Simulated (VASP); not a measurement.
A convergence study with VASP on TaC (rock salt): one setting is varied, all else stays as given below, so the limit is that of these other settings. The cell's lengths are 1 % over those of the tabulated start and one atom is moved, so it is off equilibrium.

```yaml
crystal:
  lattice:
    - [0.00000, 2.25230, 2.25230]
    - [2.25230, 0.00000, 2.25230]
    - [2.25230, 2.25230, 0.00000]
  atoms:
    - { symbol: Ta, position: [0.00000, 0.00000, 0.00000] }
    - { symbol: C, position: [0.48655, 0.51345, 0.51345] }
```

These are PBE GGA, VASP's PBE PAW potentials (set 64) (plane waves; VASP) values and carry that method's errors. The tightest run used: 1000 eV cut-off, 16×16×16 Γ-centred mesh, first-order Methfessel-Paxton smearing of 0.10 eV, potentials Ta_pv C.

Q: The settings run are ENCUT = 250; ENCUT = 300; ENCUT = 350; ENCUT = 400; ENCUT = 450; ENCUT = 500; ENCUT = 550; ENCUT = 600; ENCUT = 650; ENCUT = 700; ENCUT = 750; ENCUT = 800; ENCUT = 850; ENCUT = 1000. From which on does the stress (every component) stay within 0.5 GPa of the tightest run?

A: From ENCUT = 450 on: it is off by 0.19 there and by no more than 0.5 in any finer run, while ENCUT = 400 is off by 1.00.
```csv
setting,E (eV/atom),pressure (GPa),plane waves,difference judged (GPa)
ENCUT = 250,-11.1019,-19.74,214,14.79
ENCUT = 300,-11.0949,-12.46,290,7.50
ENCUT = 350,-11.0914,-8.24,349,3.28
ENCUT = 400,-11.0925,-5.96,431,1.00
ENCUT = 450,-11.0907,-5.15,531,0.19
ENCUT = 500,-11.0897,-4.96,604,0.00
ENCUT = 550,-11.0898,-4.98,692,0.02
ENCUT = 600,-11.0904,-5.05,778,0.08
ENCUT = 650,-11.0910,-5.08,882,0.12
ENCUT = 700,-11.0916,-5.08,982,0.11
ENCUT = 750,-11.0920,-5.06,1090,0.09
ENCUT = 800,-11.0923,-5.02,1211,0.06
ENCUT = 850,-11.0925,-4.99,1304,0.03
ENCUT = 1000,-11.0925,-4.96,1676,0.00
```

Left out are rungs that failed or repeat a setting and relaxations that didn't move; long series are thinned to 24 rows.

The compound is TaC in the rock salt structure. The cell was not relaxed at this level, it is distorted from the ideal structure. The electron count is odd and the run is not spin-polarised, which forces a metal.
